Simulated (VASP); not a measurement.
# AlH₃S, self-consistent run: which settings are enough?

AlH₃S, molecule in box, 5 atoms in the cell. RPBE; PAW potentials Al, S, H (PBE set). VASP 6.6.1. The cell is changed on purpose: last atom moved by 0.08 Å along z.

Wanted: energy within 0.5 meV/atom; forces within 0.003 eV/Å.

What the run is for: forces; Accuracy asked: tight.

POSCAR:
```
AlH3S
1.0
   13.0000000000      0.0000000000      0.0000000000
    0.0000000000     11.0000000000      0.0000000000
    0.0000000000      0.0000000000     12.0000000000
Al S H
1 1 3
Direct
    0.4544538500      0.4939863600      0.5068500000
    0.5887000000      0.4686318200      0.6133750000
    0.3494076900      0.4407227300      0.5512500000
    0.4679153800      0.5630954500      0.3922916700
    0.6525923100      0.5259863600      0.5494083400
```

The series start from Plane-wave cutoff (eV): 340; Precision mode (PREC): Accurate; Projection operators (LREAL): False; Electronic algorithm: ALGO=Normal; Electronic threshold (eV): 1e-6. Each series keeps the choices made before it, and each single choice may use up half of a tolerance.

## Plane-wave cutoff (eV)

| Plane-wave cutoff (eV) | Energy less reference (meV/atom) | Forces, largest deviation (eV/Å) | SCF iterations |
|---|---|---|---|
| 260 | 20.29 | 0.1497 | 29 |
| 300 | 12.01 | 0.0851 | 28 |
| 340 | 7.11 | 0.0492 | 28 |
| 390 | 3.55 | 0.0255 | 28 |
| 470 | 0.97 | 0.0084 | 28 |
| 590 (reference) | 0.00 | 0.0000 | 28 |

Chosen: 590; the next looser run is off by more than half of the tolerance, so convergence isn't shown beyond this value.

## Precision mode (PREC)

| Precision mode (PREC) | Energy less reference (meV/atom) | Forces, largest deviation (eV/Å) | SCF iterations | Time (s) |
|---|---|---|---|---|
| SingleN | 0.08 | 0.0043 | 28 | 35 |
| Normal | 0.00 | 0.0003 | 28 | 90 |
| Accurate (reference) | 0.00 | 0.0000 | 28 | 189 |

Chosen: Normal, the loosest value from which every tighter one stays within half of the tolerance.

## Projection operators (LREAL)

| Projection operators (LREAL) | Energy less reference (meV/atom) | Forces, largest deviation (eV/Å) | SCF iterations | Time (s) |
|---|---|---|---|---|
| False | 0.00 | 0.0000 | 28 | 90 |
| Auto, ROPT -0.0001 | -0.14 | 0.0006 | 28 | 94 |
| Auto, ROPT -0.00025 | -0.08 | 0.0023 | 28 | 96 |
| Auto, ROPT -0.0005 | -0.11 | 0.0322 | 28 | 96 |
| Auto, ROPT -0.001 | -0.20 | 0.0425 | 28 | 100 |
| Auto, ROPT -0.002 | -0.45 | 0.0701 | 28 | 96 |

Chosen: False; no other choice that stays within half of the tolerance saves 30 % of the time.

## Electronic algorithm

| Electronic algorithm | Energy less reference (meV/atom) | Forces, largest deviation (eV/Å) | SCF iterations | Time (s) |
|---|---|---|---|---|
| ALGO=Normal | 0.00 | 0.0000 | 28 | 90 |
| ALGO=Fast | 0.00 | 0.0000 | 27 | 88 |
| ALGO=VeryFast | 0.00 | 0.0002 | 28 | 100 |
| ALGO=All ISEARCH=1 | 0.00 | 0.0002 | 20 | 84 |
| ALGO=All ISEARCH=0 | 0.00 | 0.0002 | 20 | 90 |
| ALGO=Damped TIME=0.4 | 0.00 | 0.0004 | 30 | 81 |
| ALGO=Damped TIME=0.1 | 0.00 | 0.0011 | 51 | 136 |

Chosen: ALGO=Normal.

## All choices together

| Input | Energy less reference (meV/atom) | Forces, largest deviation (eV/Å) | Time (s) |
|---|---|---|---|
| the program's defaults (naive) | 23.81 | 0.1464 | 21 |
| chosen settings | 0.00 | 0.0003 | 90 |
| reference settings throughout | 0.00 | 0.0000 | 189 |

The chosen settings stay within the tolerance of the reference run, but the reference itself isn't shown to be converged in: Plane-wave cutoff (eV), Electronic threshold (eV).

## The input

INCAR:
```
  ALGO = Normal
  EDIFF = 1E-6
  EFERMI = MIDGAP
  ENCUT = 590
  GGA = RP
  GGA_COMPAT = False
  ISIF = 0
  ISMEAR = 0
  LASPH = True
  LCHARG = False
  LREAL = False
  LWAVE = False
  NELM = 120
  NELMDL = -8
  PREC = Normal
  SIGMA = 0.03
```

KPOINTS:
```
k-points
0
Gamma
  1 1 1
```

Commands:
```
cat potpaw_PBE.64/Al/POTCAR potpaw_PBE.64/S/POTCAR potpaw_PBE.64/H/POTCAR > POTCAR
mpirun -np 1 vasp_gam > vasp.out
```

The chosen input took VASP 6.6.1 90 s on 1 core (Intel Xeon Platinum 8375C @ 2.90GHz (Ice Lake)), a shared host.

## An input that fails: mixing far too strong

VASP's message: ERROR FEXCP: supplied Exchange-correletion table is too small, maximal index : 5044.

Changes against the starting input:
```
- NELM = 120
+ NELM = 50
+ IMIX = 1
+ AMIX = 2.5
+ BMIX = 0.0001
```
